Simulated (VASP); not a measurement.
Computed with PBE GGA, VASP's PBE PAW potentials (set 64) (plane waves; VASP).

VASP input:

File KPOINTS:
```
Automatic mesh
0
Gamma
8 11 1
0 0 0
```

POSCAR:
```
C(110) slab
1
    3.5732455379     0.0000000000     0.0000000000
    0.0000000000     2.5266662624     0.0000000000
    0.0000000000     0.0000000000    30.1862603991
C
24
Direct
  0.1549336344   0.0000000000   0.7246901381
  0.3450663656   0.5000000000   0.7246901381
  0.6347734890   0.5000000000   0.6896043239
  0.8652265110   0.0000000000   0.6896043239
  0.1257576207   0.0000000000   0.6465201902
  0.3742423793   0.5000000000   0.6465201902
  0.6254017139   0.5000000000   0.6047751341
  0.8745982861   1.0000000000   0.6047751341
  0.1250916004   0.0000000000   0.5628262766
  0.3749083996   0.5000000000   0.5628262766
  0.6249962758   0.5000000000   0.5209503458
  0.8750037242   1.0000000000   0.5209503458
  0.1249962758   0.0000000000   0.4790496542
  0.3750037242   0.5000000000   0.4790496542
  0.6250916004   0.5000000000   0.4371737234
  0.8749083996   0.0000000000   0.4371737234
  0.1254017139   0.0000000000   0.3952248659
  0.3745982861   0.5000000000   0.3952248659
  0.6257576207   0.5000000000   0.3534798098
  0.8742423793   1.0000000000   0.3534798098
  0.1347734890   0.0000000000   0.3103956761
  0.3652265110   0.5000000000   0.3103956761
  0.6549336344   0.5000000000   0.2753098619
  0.8450663656   1.0000000000   0.2753098619
```

**INCAR**
```
SYSTEM = C(110) slab
PREC = Normal
ENCUT = 450
EDIFF = 1E-6
NELM = 100
ALGO = Normal
LREAL = Auto
LASPH = .TRUE.
ISMEAR = 1
SIGMA = 0.1
GGA = PE
LWAVE = .FALSE.
LCHARG = .FALSE.
NELMIN = 4
LDIPOL = .TRUE.
IDIPOL = 3
DIPOL = 0.5 0.5 0.5
LVHAR = .TRUE.
LORBIT = 11
```

POTCAR, in this order: C (PBE.64 set). Program: vasp_std. Read from the step before: WAVECAR.

The resulting files:

**OSZICAR**
```
       N       E                     dE             d eps       ncg     rms          rms(c)
DAV:   1    -0.212463428286E+03   -0.21246E+03   -0.12287E-05  4302   0.304E-02    0.358E-03
DAV:   2    -0.212463426135E+03    0.21514E-05   -0.40456E-06  3516   0.186E-02    0.989E-04
DAV:   3    -0.212463425889E+03    0.24565E-06   -0.16697E-06  3382   0.927E-03    0.103E-03
DAV:   4    -0.212463425947E+03   -0.57769E-07   -0.71507E-07  2502   0.415E-03
   1 F= -.21246343E+03 E0= -.21246303E+03  d E =-.118432E-02
```

**OUTCAR**
```
------------------------ aborting loop because EDIFF is reached ----------------------------------------
  FORCE on cell =-STRESS in cart. coord.  units (eV):
  Direction    XX          YY          ZZ          XY          YZ          ZX
  --------------------------------------------------------------------------------------
  Total       15.9247460     -4.6807614     -1.5116353      0.0000000      0.0000000      0.0000000
  in kB       93.6187938    -27.5173768     -8.8866394      0.0000000      0.0000000      0.0000000
  external PRESSURE =      19.0715925 kB  Pullay stress =       0.0000000 kB
  volume of cell :      272.53
      direct lattice vectors                 reciprocal lattice vectors
     3.573245538  0.000000000  0.000000000     0.279857622  0.000000000  0.000000000
     0.000000000  2.526666262  0.000000000     0.000000000  0.395778427  0.000000000
     0.000000000  0.000000000 30.186260399     0.000000000  0.000000000  0.033127654
 POSITION                                       TOTAL-FORCE (eV/Angst)
 -----------------------------------------------------------------------------------
      0.55362      0.00000     21.87569        -0.012974      0.000000     -0.015633
      1.23301      1.26333     21.87569         0.012974     -0.000000     -0.015633
      2.26820      1.26333     20.81658         0.002389      0.000000     -0.028052
      3.09167      0.00000     20.81658        -0.002389      0.000000     -0.028052
      0.44936      0.00000     19.51603         0.014330      0.000000      0.014850
      1.33726      1.26333     19.51603        -0.014330      0.000000      0.014850
      2.23471      1.26333     18.25590        -0.006603     -0.000000      0.021338
      3.12515      0.00000     18.25590         0.006603      0.000000      0.021338
      0.44698      0.00000     16.98962         0.002785      0.000000      0.002579
      1.33964      1.26333     16.98962        -0.002785     -0.000000      0.002579
      2.23327      1.26333     15.72554         0.004477      0.000000      0.004385
      3.12660      0.00000     15.72554        -0.004477      0.000000      0.004385
      0.44664      0.00000     14.46072         0.004477      0.000000     -0.004385
      1.33998      1.26333     14.46072        -0.004477     -0.000000     -0.004385
      2.23361      1.26333     13.19664         0.002785     -0.000000     -0.002579
      3.12626      0.00000     13.19664        -0.002785      0.000000     -0.002579
      0.44809      0.00000     11.93036        -0.006603     -0.000000     -0.021338
      1.33853      1.26333     11.93036         0.006603      0.000000     -0.021338
      2.23599      1.26333     10.67023         0.014330      0.000000     -0.014850
      3.12388      0.00000     10.67023        -0.014330     -0.000000     -0.014850
      0.48158      0.00000      9.36968         0.002389      0.000000      0.028052
      1.30504      1.26333      9.36968        -0.002389     -0.000000      0.028052
      2.34024      1.26333      8.31058        -0.012974      0.000000      0.015633
      3.01963      0.00000      8.31058         0.012974      0.000000      0.015633
 -----------------------------------------------------------------------------------
    total drift:                                0.000000     -0.000000     -0.000000
  FREE ENERGIE OF THE ION-ELECTRON SYSTEM (eV)
  ---------------------------------------------------
  free  energy   TOTEN  =      -212.4634259471 eV

  energy  without entropy=     -212.4622416300  energy(sigma->0) =     -212.46303117

 total charge

# of ion       s       p       d       tot
------------------------------------------
    1        0.856   1.753   0.000   2.609
    2        0.856   1.753   0.000   2.609
    3        0.842   1.758   0.000   2.600
    4        0.842   1.758   0.000   2.600
    5        0.833   1.721   0.000   2.554
    6        0.833   1.721   0.000   2.554
    7        0.831   1.738   0.000   2.569
    8        0.831   1.738   0.000   2.569
    9        0.830   1.741   0.000   2.571
   10        0.830   1.741   0.000   2.571
   11        0.830   1.741   0.000   2.571
   12        0.830   1.741   0.000   2.571
   13        0.830   1.741   0.000   2.571
   14        0.830   1.741   0.000   2.571
   15        0.830   1.741   0.000   2.571
   16        0.830   1.741   0.000   2.571
   17        0.831   1.738   0.000   2.569
   18        0.831   1.738   0.000   2.569
   19        0.833   1.721   0.000   2.554
   20        0.833   1.721   0.000   2.554
   21        0.842   1.758   0.000   2.600
   22        0.842   1.758   0.000   2.600
   23        0.856   1.753   0.000   2.609
   24        0.856   1.753   0.000   2.609
--------------------------------------------------
tot         20.088  41.814   0.000  61.902
```
(Selected blocks of OUTCAR.)

### OUTCAR
```
 val. band max:        2.5550566414   @ k =   0.0000   0.4545   0.0000

 cond. band min:       2.5865200976   @ k =   0.0000   0.4545   0.0000


 Fermi energy:         2.5616552075

 k-point     1 :       0.0000    0.0000    0.0000
  band No.  band energies     occupation
      1     -19.6431      2.00000
      2     -19.2732      2.00000
      3     -18.7427      2.00000
      4     -17.9984      2.00000
      5     -16.9744      2.00000
      6     -15.6623      2.00000
      7     -14.1624      2.00000
      8     -12.7046      2.00000
      9     -11.5673      2.00000
     10     -11.0749      2.00000
     11     -10.9596      2.00000
     12     -10.9562      2.00000
     13     -10.9169      2.00000
     14     -10.5896      2.00000
     15     -10.1061      2.00000
     16      -9.4525      2.00000
     17      -8.5181      2.00000
     18      -7.4283      2.00000
     19      -7.2967      2.00000
     20      -7.2445      2.00000
     21      -6.5570      2.00000
     22      -6.1414      2.00000
     23      -5.6757      2.00000
     24      -5.4326      2.00000
     25      -4.8231      2.00000
     26      -4.6229      2.00000
     27      -4.5002      2.00000
     28      -4.1886      2.00000
     29      -4.0658      2.00000
     30      -3.9658      2.00000
     31      -3.6440      2.00000
     32      -3.6312      2.00000
     33      -2.8658      2.00000
     34      -2.4575      2.00000
     35      -2.2462      2.00000
     36      -1.9735      2.00000
     37      -1.1061      2.00000
     38      -0.9751      2.00000
     39      -0.6076      2.00000
     40      -0.4049      2.00000
     41       0.1790      2.00000
     42       0.5280      2.00000
     43       0.7275      2.00000
     44       0.8416      2.00000
     45       1.1926      2.00000
     46       1.4950      2.00000
     47       2.1225      2.00000
     48       2.3220      2.00363
     49       5.1471      0.00000
     50       5.3048      0.00000
     51       6.4878      0.00000
...
```

At this cut-off the stress carries a Pulay error, which pulls relaxed volumes low.

The cell is a thin slab with vacuum, built from C (diamond): (110) face.
